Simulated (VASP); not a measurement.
Method: r2SCAN+rVV10, VASP's PBE PAW potentials (set 64) (plane waves; VASP).

A VASP calculation is set up with these files.

### KPOINTS
```
Automatic mesh
0
Gamma
12 12 12
0 0 0
```

File POSCAR:
```
HgSe
1
    0.0000000000     3.0793929937     3.0793929937
    3.0793929937     0.0000000000     3.0793929937
    3.0793929937     3.0793929937     0.0000000000
Hg Se
1 1
Direct
  0.0000000000   0.0000000000   0.0000000000
  0.2500000000   0.2500000000   0.2500000000
```

### KPOINTS_OPT
```
k-points along high-symmetry lines
10
Line-mode
Reciprocal
  0.000000   0.000000   0.000000 ! GAMMA
 -0.500000  -0.500000   0.000000 ! X

 -0.500000  -0.500000   0.000000 ! X
 -0.375000  -0.375000   0.250000 ! U

 -0.375000   0.000000   0.375000 ! K
  0.000000   0.000000   0.000000 ! GAMMA

  0.000000   0.000000   0.000000 ! GAMMA
  0.000000   0.000000   0.500000 ! L

  0.000000   0.000000   0.500000 ! L
 -0.500000  -0.250000   0.250000 ! W

 -0.500000  -0.250000   0.250000 ! W
 -0.500000  -0.500000   0.000000 ! X
```

### INCAR
```
# general
SYSTEM    =  HgSe
PREC      =  Accurate
ENCUT     =  400
LREAL     =  .FALSE.
LASPH     =  .TRUE.

# electronic loop
EDIFF     =  1E-7
NELM      =  100
ALGO      =  Normal
LMAXMIX   =  6
LMIXTAU   =  .TRUE.

# smearing
ISMEAR    =  -5

# functional
METAGGA   =  R2SCAN
LUSE_VDW  =  .TRUE.
BPARAM    =  11.95
CPARAM    =  0.0093

# ions
ISIF      =  2

# output
LWAVE     =  .FALSE.
LCHARG    =  .FALSE.
LORBIT    =  11
NEDOS     =  601
```

POTCAR, in this order: Hg Se (PBE.64 set). Program: vasp_std.

The run wrote:

### OSZICAR
```
       N       E                     dE             d eps       ncg     rms          rms(c)
DAV:   1     0.331775257829E+02    0.33178E+02   -0.76085E+03  1936   0.101E+03
DAV:   2    -0.651650339789E+02   -0.98343E+02   -0.93969E+02  2177   0.259E+02
DAV:   3    -0.690722969463E+02   -0.39073E+01   -0.38926E+01  2142   0.533E+01
DAV:   4    -0.690901185525E+02   -0.17822E-01   -0.17820E-01  2102   0.368E+00
DAV:   5    -0.690902121031E+02   -0.93551E-04   -0.93550E-04  2132   0.250E-01    0.744E+00
DAV:   6    -0.635135722910E+02    0.55766E+01   -0.36461E+00  1907   0.296E+01    0.966E+00
DAV:   7    -0.636537756728E+02   -0.14020E+00   -0.28716E-01  1872   0.643E+00    0.587E+00
DAV:   8    -0.635363464206E+02    0.11743E+00   -0.16915E-01  1942   0.391E+00    0.128E+00
DAV:   9    -0.636574795024E+02   -0.12113E+00   -0.73289E-02  1892   0.251E+00    0.508E-01
DAV:  10    -0.636506178417E+02    0.68617E-02   -0.57177E-03  1952   0.847E-01    0.246E-01
DAV:  11    -0.636557579069E+02   -0.51401E-02   -0.44816E-03  1927   0.671E-01    0.115E-01
DAV:  12    -0.636581725292E+02   -0.24146E-02   -0.17089E-03  1947   0.350E-01    0.515E-02
DAV:  13    -0.636559195112E+02    0.22530E-02   -0.15348E-03  1877   0.377E-01    0.536E-02
DAV:  14    -0.636577042647E+02   -0.17848E-02   -0.28296E-04  1882   0.151E-01    0.247E-02
DAV:  15    -0.636581694707E+02   -0.46521E-03   -0.56116E-04  1872   0.213E-01    0.951E-03
DAV:  16    -0.636582805086E+02   -0.11104E-03   -0.63901E-05  1892   0.758E-02    0.361E-03
DAV:  17    -0.636582904389E+02   -0.99303E-05   -0.33259E-06  2072   0.181E-02    0.292E-03
DAV:  18    -0.636582916300E+02   -0.11912E-05   -0.88054E-07  1882   0.104E-02    0.133E-03
DAV:  19    -0.636582916677E+02   -0.37680E-07   -0.10210E-07  1370   0.329E-03
   1 F= -.63658292E+02 E0= -.63658292E+02  d E =0.000000E+00
       N       E                     dE             ncg
```

OUTCAR:
```
------------------------ aborting loop because EDIFF is reached ----------------------------------------
  FORCE on cell =-STRESS in cart. coord.  units (eV):
  Direction    XX          YY          ZZ          XY          YZ          ZX
  --------------------------------------------------------------------------------------
  Total        0.0094170      0.0094170      0.0094170      0.0000000     -0.0000000      0.0000000
  in kB        0.2583439      0.2583439      0.2583439      0.0000000     -0.0000000      0.0000000
  external PRESSURE =       0.2583439 kB  Pullay stress =       0.0000000 kB
  volume of cell :       58.40
      direct lattice vectors                 reciprocal lattice vectors
     0.000000000  3.079392994  3.079392994    -0.162369662  0.162369662  0.162369662
     3.079392994  0.000000000  3.079392994     0.162369662 -0.162369662  0.162369662
     3.079392994  3.079392994  0.000000000     0.162369662  0.162369662 -0.162369662
 POSITION                                       TOTAL-FORCE (eV/Angst)
 -----------------------------------------------------------------------------------
      0.00000      0.00000      0.00000         0.000000      0.000000      0.000000
      1.53970      1.53970      1.53970        -0.000000     -0.000000     -0.000000
 -----------------------------------------------------------------------------------
    total drift:                               -0.000002     -0.000002     -0.000002
  FREE ENERGIE OF THE ION-ELECTRON SYSTEM (eV)
  ---------------------------------------------------
  free  energy   TOTEN  =       -63.6582916677 eV

  energy  without entropy=      -63.6582916677  energy(sigma->0) =      -63.65829167

 total charge

# of ion       s       p       d       tot
------------------------------------------
    1        0.686   0.384   9.388  10.458
    2        1.460   2.336   0.032   3.828
--------------------------------------------------
tot          2.146   2.720   9.421  14.286
```
(Selected blocks of OUTCAR.)

For a metal the tetrahedron method with Blöchl corrections gives inexact stress and forces.

The structure comes from a measured HgSe entry (F-43m) of the Crystallography Open Database, whose conditions weren't checked. It was relaxed first.
